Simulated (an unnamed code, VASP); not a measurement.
## LiBiCl3: VASP beside the unnamed code

One calculation is typed for both programs; each brings its own data sets. How far apart do they land? The cell is taken from a series of runs on this material, whose earlier steps may have relaxed, scaled, displaced or heated it; both programs get it as it stands.

Method: plane waves, with VASP 6.6.1 beside it; PBE, in the unnamed code.

### 1. Starting point

Symmetry: Pm-3m, No. 221, cubic system. The conventional cell has a = 5.093 Å, b = 5.093 Å, c = 5.093 Å, α = 90.00°, β = 90.00°, γ = 90.00°. Bi has 6 Cl at 2.55 Å nearest. Nearest to Cl lie 2 Bi at 2.55 Å. Nearest to Li lie 12 Cl at 3.60 Å. Farther neighbours and most contacts between anions are not listed.

### 2. VASP: relaxation of cell and atoms, PBE

The relaxed volume is the usual yardstick between codes: in a stiff, nearly cubic crystal its relative difference is about their pressure difference at one cell divided by the bulk modulus.

Lines of VASP's logs that name or quote its potential files are left out.

The input, INCAR:

```
SYSTEM = LiBiCl3
PREC = Accurate
ENCUT = 600
EDIFF = 1E-7
ISMEAR = -1
SIGMA = 0.05
LREAL = .False.
LASPH = .True.
NELM = 80
ALGO = Normal
ISIF = 3
LWAVE = .False.
LCHARG = .False.
GGA = PE
IBRION = 2
NSW = 90
EDIFFG = -0.015
```

The input, POSCAR:

```
LiBiCl3
1.0
    5.0930000000      0.0000000000      0.0000000000
    0.0000000000      5.0930000000      0.0000000000
    0.0000000000      0.0000000000      5.0930000000
Bi Cl Li
1 3 1
Direct
    0.5000000000      0.5000000000      0.5000000000
    0.0000000000      0.5000000000      0.5000000000
    0.5000000000      0.0000000000      0.5000000000
    0.5000000000      0.5000000000      0.0000000000
    0.0000000000      0.0000000000      0.0000000000
```

The input, KPOINTS:

```
Automatic mesh
0
Gamma
  5 5 5
  0 0 0
```

PAW data sets: Bi_d, Cl and Li_sv (PBE family, release 64).

Launch:

```
> mpirun -np 1 vasp_std > vasp.out
```

Numbers of over 12 decimals in the logs are rounded to 6 here.

What it wrote:

```text
[banner, memory and clock lines left out]
POSCAR found type information on POSCAR BiClLi
 POSCAR found :  3 types and       5 ions
 LDA part: xc-table for (Slater+PW92), standard interpolation
 POSCAR, INCAR and KPOINTS ok, starting setup
 FFT: planning ... GRIDC
 FFT: planning ... GRID_SOFT
 FFT: planning ... GRID
 WAVECAR not read
 entering main loop
N       E                     dE             d eps       ncg     rms          rms(c)
DAV:   1     0.402694297687E+03    0.40269E+03   -0.19203E+04   460   0.181E+03
DAV:   2     0.387565005001E+02   -0.36394E+03   -0.35793E+03   531   0.406E+02
DAV:   3    -0.109006405381E+02   -0.49657E+02   -0.48872E+02   530   0.156E+02
DAV:   4    -0.138729310096E+02   -0.29723E+01   -0.29404E+01   771   0.381E+01
DAV:   5    -0.139703062690E+02   -0.97375E-01   -0.97332E-01   675   0.559E+00    0.155E+01
DAV:   6    -0.134207913832E+02    0.54951E+00   -0.12105E+00   620   0.646E+00    0.918E+00
DAV:   7    -0.133884124211E+02    0.32379E-01   -0.54878E-01   675   0.385E+00    0.172E+00
DAV:   8    -0.133823582490E+02    0.60542E-02   -0.98356E-02   629   0.222E+00    0.258E-01
DAV:   9    -0.133822821249E+02    0.76124E-04   -0.60203E-03   706   0.569E-01    0.764E-02
DAV:  10    -0.133824343073E+02   -0.15218E-03   -0.46560E-04   630   0.137E-01    0.570E-02
DAV:  11    -0.133824687308E+02   -0.34424E-04   -0.13770E-04   651   0.953E-02    0.246E-02
DAV:  12    -0.133824707027E+02   -0.19719E-05   -0.53052E-06   579   0.165E-02    0.159E-02
DAV:  13    -0.133824717599E+02   -0.10572E-05   -0.35635E-06   715   0.155E-02    0.420E-03
DAV:  14    -0.133824716545E+02    0.10539E-06   -0.28226E-07   579   0.316E-03    0.355E-03
DAV:  15    -0.133824714364E+02    0.21808E-06   -0.69268E-08   398   0.278E-03    0.181E-03
DAV:  16    -0.133824714698E+02   -0.33335E-07   -0.19060E-08   405   0.104E-03
   1 F= -.13382471E+02 E0= -.13369732E+02  d E =-.133825E+02
       N       E                     dE             d eps       ncg     rms          rms(c)
DAV:   1    -0.411891350741E+02   -0.27807E+02   -0.86744E+02   623   0.432E+02    0.279E+01
DAV:   2    -0.197636310741E+02    0.21426E+02   -0.62245E+01   530   0.758E+01    0.113E+01
DAV:   3    -0.151457283306E+02    0.46179E+01   -0.24129E+01   547   0.421E+01    0.741E+00
DAV:   4    -0.151003191888E+02    0.45409E-01   -0.60049E-01   538   0.575E+00    0.605E+00
DAV:   5    -0.149834548509E+02    0.11686E+00   -0.34948E-01   605   0.605E+00    0.157E+00
DAV:   6    -0.149760405329E+02    0.74143E-02   -0.52839E-02   544   0.221E+00    0.295E-01
DAV:   7    -0.149768600743E+02   -0.81954E-03   -0.78031E-03   516   0.101E+00    0.262E-01
DAV:   8    -0.149778038757E+02   -0.94380E-03   -0.22638E-03   502   0.382E-01    0.146E-01
DAV:   9    -0.149780361285E+02   -0.23225E-03   -0.49875E-04   711   0.214E-01    0.812E-02
DAV:  10    -0.149780454116E+02   -0.92831E-05   -0.29010E-05   646   0.405E-02    0.246E-02
DAV:  11    -0.149780498358E+02   -0.44242E-05   -0.25302E-05   600   0.540E-02    0.109E-02
DAV:  12    -0.149780499265E+02   -0.90691E-07   -0.30588E-06   594   0.166E-02    0.247E-03
DAV:  13    -0.149780495806E+02    0.34589E-06   -0.37051E-07   579   0.462E-03    0.457E-04
DAV:  14    -0.149780496468E+02   -0.66132E-07   -0.31530E-08   419   0.140E-03
   2 F= -.14978050E+02 E0= -.14961187E+02  d E =-.159558E+01
[... lines that VASP prints between these steps are left out, but for these:]
 reached required accuracy - stopping structural energy minimisation
```

OUTCAR, selected parts (step 2):

```text
 ion  position               nearest neighbor table
   1  0.500  0.500  0.500-   2 2.55   3 2.55   4 2.55   4 2.55   3 2.55   2 2.55
   2  0.000  0.500  0.500-   1 2.55   1 2.55
   3  0.500  0.000  0.500-   1 2.55   1 2.55
   4  0.500  0.500  0.000-   1 2.55   1 2.55
   5  0.000  0.000  0.000-

----------------------------------------------------------------------------------------

  volume of cell :     132.1055

  direct lattice vectors                    reciprocal lattice vectors
     5.093000000  0.000000000  0.000000000     0.196347929  0.000000000  0.000000000
     0.000000000  5.093000000  0.000000000     0.000000000  0.196347929  0.000000000
     0.000000000  0.000000000  5.093000000     0.000000000  0.000000000  0.196347929

 Following reciprocal coordinates:
            Coordinates               Weight
  0.000000  0.000000  0.000000      1.000000
  0.200000  0.000000  0.000000      6.000000
  0.400000  0.000000  0.000000      6.000000
  0.200000  0.200000  0.000000     12.000000
  0.400000  0.200000  0.000000     24.000000
  0.400000  0.400000  0.000000     12.000000
  0.200000  0.200000  0.200000      8.000000
  0.400000  0.200000  0.200000     24.000000
  0.400000  0.400000  0.200000     24.000000
  0.400000  0.400000  0.400000      8.000000
   k-points           NKPTS =     10   k-points in BZ     NKDIM =     10   number of bands    NBANDS=     23
   number of dos      NEDOS =    301   number of ions     NIONS =      5
   total plane-waves  NPLWV =  74088
   dimension x,y,z NGX =    42 NGY =   42 NGZ =   42
   dimension x,y,z NGXF=    84 NGYF=   84 NGZF=   84
   ions per type =               1   3   1
   NGX,Y,Z   is equivalent  to a cutoff of  13.71, 13.71, 13.71 a.u.
   NGXF,Y,Z  is equivalent  to a cutoff of  27.42, 27.42, 27.42 a.u.
 SYSTEM =  LiBiCl3
[...]
5     -21.4525      2.00000
      6     -21.4524      2.00000
      7     -14.1486      2.00000
      8     -13.5075      2.00000
      9     -13.4486      2.00000
     10      -8.2283      2.00000
     11      -3.8412      2.00000
     12      -3.8412      2.00000
     13      -3.2649      2.00000
     14      -1.5756      2.00000
     15      -1.5756      2.00000
     16      -1.5512      2.00000
     17      -1.5327      2.00000
     18      -1.5112      2.00000
     19      -1.5112      2.00000
     20       3.0309      0.00035
     21       4.7660      0.00000
     22       5.6246      0.00000
     23       5.6324      0.00000

 k-point     3 :       0.4000    0.0000    0.0000
  band No.  band energies     occupation
      1     -48.4353      2.00000
      2     -21.4832      2.00000
      3     -21.4754      2.00000
      4     -21.4527      2.00000
      5     -21.4527      2.00000
      6     -21.4524      2.00000
      7     -14.0222      2.00000
      8     -13.6387      2.00000
      9     -13.4476      2.00000
     10      -8.5471      2.00000
     11      -3.7784      2.00000
     12      -3.7784      2.00000
     13      -2.2986      2.00000
     14      -1.6733      2.00000
     15      -1.6733      2.00000
     16      -1.5758      2.00000
     17      -1.5052      2.00000
     18      -1.5052      2.00000
     19      -1.3860      2.00000
     20       3.0430      0.00028
     21       3.6822      0.00000
     22       4.8175      0.00000
     23       5.4106      0.00000

 k-point     4 :       0.2000    0.2000    0.0000
  band No.  band energies     occupation
      1     -48.4353      2.00000
      2     -21.4817      2.00000
      3     -21.4788      2.00000
      4     -21.4526      2.00000
      5     -21.4525      2.00000
      6     -21.4525      2.00000
      7     -14.0943      2.00000
      8     -13.5276      2.00000
      9     -13.4807      2.00000
     10      -8.4612      2.00000
     11      -3.8048      2.00000
     12      -3.3823      2.00000
     13      -3.0843      2.00000
     14      -1.7751      2.00000
     15      -1.5748      2.00000
     16      -1.5645      2.00000
     17      -1.5641      2.00000
     18      -1.5102      2.00000
     19      -1.3974      2.00000
     20       3.2506      0.00000
     21       4.5424      0.00000
     22       4.6854      0.00000
     23       5.4531      0.00000

 k-point     5 :       0.4000    0.2000    0.0000
  band No.  band energies     occupation
      1     -48.4353      2.00000
      2     -21.4813      2.00000
      3     -21.4744      2.00000
      4     -21.4528      2.00000
      5     -21.4527      2.00000
      6     -21.4525      2.00000
      7     -13.9693      2.00000
      8     -13.6386      2.00000
      9     -13.4919      2.00000
     10      -8.7716      2.00000
     11      -3.7421      2.00000
     12      -3.2063      2.00000
     13      -2.2981      2.00000
     14      -1.8521      2.00000
     15      -1.6668      2.00000
     16      -1.5795      2.00000
     17      -1.5614      2.00000
     18      -1.3754      2.00000
     19      -1.2900      2.00000
     20       2.9031      0.00453
     21       3.8062      0.00000
     22       4.3654      0.00000
     23       5.0899      0.00000

------------------------ aborting loop because EDIFF is reached ----------------------------------------

  FORCE on cell =-STRESS in cart. coord.  units (eV):
  Direction    XX          YY          ZZ          XY          YZ          ZX
  --------------------------------------------------------------------------------------
  augment    92.82239    92.82239    92.82239     0.00000     0.00000     0.00000
  -------------------------------------------------------------------------------------
  Total       -0.0450430     -0.0450430     -0.0450430     -0.0000000     -0.0000000      0.0000000
  in kB       -0.4000801     -0.4000801     -0.4000801     -0.0000000     -0.0000000      0.0000000
  external PRESSURE =      -0.4000801 kB  Pullay stress =       0.0000000 kB

 VOLUME and BASIS-vectors are now :
 -----------------------------------------------------------------------------
  energy-cutoff  :      600.00
  volume of cell :      180.38
      direct lattice vectors                 reciprocal lattice vectors
     5.650195805  0.000000000  0.000000000     0.176985017 -0.000000000 -0.000000000
     0.000000000  5.650195805  0.000000000    -0.000000000  0.176985017 -0.000000000
     0.000000000  0.000000000  5.650195805    -0.000000000  0.000000000  0.176985017

 POSITION                                       TOTAL-FORCE (eV/Angst)
 -----------------------------------------------------------------------------------
      2.82510      2.82510      2.82510        -0.000000      0.000000      0.000000
      0.00000      2.82510      2.82510        -0.000000     -0.000000      0.000000
      2.82510      0.00000      2.82510         0.000000     -0.000000      0.000000
      2.82510      2.82510      0.00000         0.000000     -0.000000      0.000000
      0.00000      0.00000      0.00000         0.000000     -0.000000      0.000000
 -----------------------------------------------------------------------------------
    total drift:                                0.000000     -0.000000     -0.000000

  FREE ENERGIE OF THE ION-ELECTRON SYSTEM (eV)
  ---------------------------------------------------
  free  energy   TOTEN  =       -14.9780496468 eV

  energy  without entropy=      -14.9443245986  energy(sigma->0) =      -14.96118712

 reached required accuracy - stopping structural energy minimisation

[... 5 further parts left out ...]
```

[end of part 1 of 2]

[Lines on the potential files, build, host, timing and source positions are cut from VASP's logs without a mark.]

[Logs are printed without paths, hosts, clocks, repeated set-up lines and the standing remarks that a program may print on its own settings, such as how far it seeks lower states.]

[Hosts, paths, dates, database ids (printed as entryN), source tags and the programs' standing remarks are cut or masked in the printed files.]

[VASP runs that did not converge can be left out without a line of their own.]
